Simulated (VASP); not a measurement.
A convergence study with VASP on CdSe (space group no. 216 when undisturbed): one setting is varied, all else stays as given below, so the limit is that of these other settings. One atom is moved off its site, so that forces are finite.

```xyz
2
Lattice="0.0000 3.0401 3.0401 3.0401 0.0000 3.0401 3.0401 3.0401 0.0000" Properties=species:S:1:pos:R:3 pbc="T T T"
Cd     0.0289     0.0289     0.0289
Se     1.5201     1.5201     1.5201
```

The numbers are results of LDA (Ceperley-Alder, Perdew-Zunger), VASP's LDA PAW potentials (set 64) (plane waves; VASP), not measurements. The tightest run used: 300 eV cut-off, 18×18×18 Γ-centred mesh, Fermi-Dirac smearing of 0.010 eV, potentials Cd Se.

Gaps are read on the run's mesh, which can miss a band edge.

### Question
The settings run are 2×2×2 mesh; 3×3×3 mesh; 4×4×4 mesh; 5×5×5 mesh; 6×6×6 mesh; 8×8×8 mesh; 9×9×9 mesh; 10×10×10 mesh; 11×11×11 mesh; 12×12×12 mesh; 13×13×13 mesh; 15×15×15 mesh; 17×17×17 mesh; 18×18×18 mesh. From which on does the energy per atom stay within 0.005 eV/atom of the tightest run?

### Answer
From 6×6×6 mesh on: it is off by 0.0031 there and by no more than 0.005 in any finer run, while 5×5×5 mesh is off by 0.0087.
| setting | E (eV/atom) | pressure (GPa) | gap on the mesh (eV) | irreducible k-points | difference judged (eV/atom) |
|---|---|---|---|---|---|
| 2×2×2 mesh | -2.7602 | 2.27 | 0.111 | 4 | 0.6134 |
| 3×3×3 mesh | -3.2571 | -0.62 | 0.278 | 6 | 0.1165 |
| 4×4×4 mesh | -3.3449 | -1.25 | 0.323 | 13 | 0.0288 |
| 5×5×5 mesh | -3.3650 | -1.41 | 0.338 | 19 | 0.0087 |
| 6×6×6 mesh | -3.3706 | -1.45 | 0.342 | 32 | 0.0031 |
| 8×8×8 mesh | -3.3731 | -1.46 | 0.345 | 65 | 0.0006 |
| 9×9×9 mesh | -3.3734 | -1.46 | 0.346 | 85 | 0.0003 |
| 10×10×10 mesh | -3.3735 | -1.46 | 0.346 | 116 | 0.0002 |
| 11×11×11 mesh | -3.3736 | -1.46 | 0.346 | 146 | 0.0001 |
| 12×12×12 mesh | -3.3736 | -1.46 | 0.346 | 189 | 0.0001 |
| 13×13×13 mesh | -3.3736 | -1.46 | 0.346 | 231 | 0.0000 |
| 15×15×15 mesh | -3.3736 | -1.46 | 0.346 | 344 | 0.0000 |
| 17×17×17 mesh | -3.3736 | -1.46 | 0.346 | 489 | 0.0000 |
| 18×18×18 mesh | -3.3736 | -1.46 | 0.346 | 580 | 0.0000 |

Left out are rungs that failed or repeat a setting and relaxations that didn't move; long series are thinned to 24 rows.

The structure is a typed CdSe crystal (space group no. 216). The cell was not relaxed at this level, it is distorted from the ideal structure.
